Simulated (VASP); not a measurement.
Level of theory: LDA (Ceperley-Alder, Perdew-Zunger), VASP's LDA PAW potentials (set 64) (plane waves; VASP).

The input files of a VASP run:

INCAR:
```
! general
SYSTEM =Sr(CdP)2
PREC   =Accurate
ENCUT  =400
LREAL  =.FALSE.
LASPH  =.TRUE.

! electronic loop
EDIFF  =1E-7
NELM   =100
ALGO   =Normal
LMAXMIX=4

! smearing
ISMEAR =-5

! ions
ISIF   =2

! output
LWAVE  =.FALSE.
LCHARG =.TRUE.
LORBIT =11
NEDOS  =601

! other
LEFG   =.TRUE.
```

KPOINTS:
```
Automatic mesh
0
Gamma
7 7 4
0 0 0
```

File POSCAR:
```
Sr(CdP)2
1
    4.2625887379    -0.0000000000     0.0000000000
   -2.1312943689     3.6915100692    -0.0000000000
    0.0000000000     0.0000000000     7.0861540382
Sr Cd P
1 2 2
Direct
  0.0000000000   0.0000000000   0.0000000000
  0.3333330000   0.6666670000   0.6350901755
  0.6666670000   0.3333330000   0.3649098245
  0.6666670000   0.3333330000   0.7489338527
  0.3333330000   0.6666670000   0.2510661473
```

POTCAR, in this order: Sr_sv Cd P (LDA.64 set). Program: vasp_std.

What VASP printed:

File OSZICAR:
```
       N       E                     dE             d eps       ncg     rms          rms(c)
DAV:   1     0.253766483589E+03    0.25377E+03   -0.18975E+04  1456   0.130E+03
DAV:   2    -0.567058133326E+01   -0.25944E+03   -0.25483E+03  1534   0.344E+02
DAV:   3    -0.216137079094E+02   -0.15943E+02   -0.15852E+02  2100   0.786E+01
DAV:   4    -0.219545750429E+02   -0.34087E+00   -0.34051E+00  2164   0.900E+00
DAV:   5    -0.219595674623E+02   -0.49924E-02   -0.49907E-02  1966   0.949E-01    0.238E+01
DAV:   6    -0.201752267706E+02    0.17843E+01   -0.63443E+00  1734   0.217E+01    0.143E+01
DAV:   7    -0.201568729725E+02    0.18354E-01   -0.16238E+00  1598   0.644E+00    0.460E+00
DAV:   8    -0.201320549817E+02    0.24818E-01   -0.18550E-01  1620   0.371E+00    0.101E+00
DAV:   9    -0.201309721039E+02    0.10829E-02   -0.19087E-02  1796   0.133E+00    0.291E-01
DAV:  10    -0.201307972815E+02    0.17482E-03   -0.12166E-03  2160   0.202E-01    0.109E-01
DAV:  11    -0.201307825437E+02    0.14738E-04   -0.18090E-04  1838   0.101E-01    0.459E-02
DAV:  12    -0.201307843861E+02   -0.18424E-05   -0.18626E-05  2038   0.259E-02    0.247E-02
DAV:  13    -0.201307855212E+02   -0.11351E-05   -0.32583E-06  1632   0.111E-02    0.630E-03
DAV:  14    -0.201307855376E+02   -0.16362E-07   -0.50226E-07  1738   0.356E-03
   1 F= -.20130786E+02 E0= -.20130786E+02  d E =0.000000E+00
```

File OUTCAR:
```
------------------------ aborting loop because EDIFF is reached ----------------------------------------
  FORCE on cell =-STRESS in cart. coord.  units (eV):
  Direction    XX          YY          ZZ          XY          YZ          ZX
  --------------------------------------------------------------------------------------
  Total        0.0771622      0.0771622      0.0651892      0.0000000      0.0000000      0.0000000
  in kB        1.1087330      1.1087329      0.9366947      0.0000000      0.0000000      0.0000000
  external PRESSURE =       1.0513869 kB  Pullay stress =       0.0000000 kB
  volume of cell :      111.50
      direct lattice vectors                 reciprocal lattice vectors
     4.262588738  0.000000000  0.000000000     0.234599222  0.135445926  0.000000000
    -2.131294369  3.691510069  0.000000000     0.000000000  0.270891852  0.000000000
     0.000000000  0.000000000  7.086154038     0.000000000  0.000000000  0.141120274
  FREE ENERGIE OF THE ION-ELECTRON SYSTEM (eV)
  ---------------------------------------------------
  free  energy   TOTEN  =       -20.1307855376 eV

  energy  without entropy=      -20.1307855376  energy(sigma->0) =      -20.13078554

 total charge

# of ion       s       p       d       tot
------------------------------------------
    1        2.014   5.767   0.264   8.045
    2        0.486   0.388   9.507  10.380
    3        0.486   0.388   9.507  10.380
    4        1.033   1.493   0.000   2.526
    5        1.033   1.493   0.000   2.526
--------------------------------------------------
tot          5.051   9.528  19.278  33.857

 Electric field gradients after diagonalization (V/A^2)
 (convention: |V_zz| > |V_xx| > |V_yy|)
----------------------------------------------------------------------
 ion       V_xx      V_yy      V_zz     asymmetry (V_yy - V_xx)/ V_zz
----------------------------------------------------------------------
   1      -3.537    -3.537     7.074       0.000
   2     -14.956   -14.949    29.904       0.000
   3     -14.956   -14.949    29.904       0.000
   4       1.207     1.206    -2.413       0.000
   5       1.207     1.206    -2.413       0.000
```
(Selected blocks of OUTCAR.)

**OUTCAR**
```
 val. band max:        3.7317949555   @ k =   0.0000   0.0000   0.0000

 cond. band min:       4.5658210269   @ k =   0.0000   0.0000   0.0000


 Fermi energy:         3.7733156693

 k-point     1 :       0.0000    0.0000    0.0000
  band No.  band energies     occupation
      1     -30.9808      2.00000
      2     -13.3083      2.00000
      3     -13.0817      2.00000
      4     -13.0817      2.00000
      5      -7.5149      2.00000
      6      -6.8626      2.00000
      7      -5.3422      2.00000
      8      -5.3422      2.00000
      9      -5.3124      2.00000
     10      -5.3123      2.00000
     11      -4.9176      2.00000
     12      -4.9176      2.00000
     13      -4.7521      2.00000
     14      -4.5509      2.00000
     15      -4.5509      2.00000
     16      -4.3715      2.00000
     17      -1.2735      2.00000
     18       2.4127      2.00000
     19       2.4127      2.00000
     20       3.5995      2.00000
     21       3.7318      2.00000
     22       3.7318      2.00000
     23       4.5658      0.00000
     24       4.7206      0.00000
     25       6.0399      0.00000
     26       6.5167      0.00000

 k-point     2 :       0.1429    0.0000    0.0000
  band No.  band energies     occupation
      1     -30.9784      2.00000
      2     -13.2930      2.00000
      3     -13.1332      2.00000
      4     -13.0917      2.00000
      5      -7.3778      2.00000
      6      -6.8558      2.00000
      7      -5.3149      2.00000
      8      -5.3127      2.00000
      9      -5.2750      2.00000
     10      -5.2708      2.00000
     11      -4.9509      2.00000
     12      -4.9215      2.00000
     13      -4.7513      2.00000
     14      -4.6194      2.00000
     15      -4.5547      2.00000
     16      -4.2554      2.00000
     17      -1.0193      2.00000
     18       1.3996      2.00000
     19       2.2549      2.00000
     20       2.3490      2.00000
     21       3.3255      2.00000
     22       3.3697      2.00000
...
```

The structure comes from a computed database's Cd2SrP2 entry (P-3m1); how it stands against other phases isn't given here. It was relaxed first, which changed the volume by -7 %.
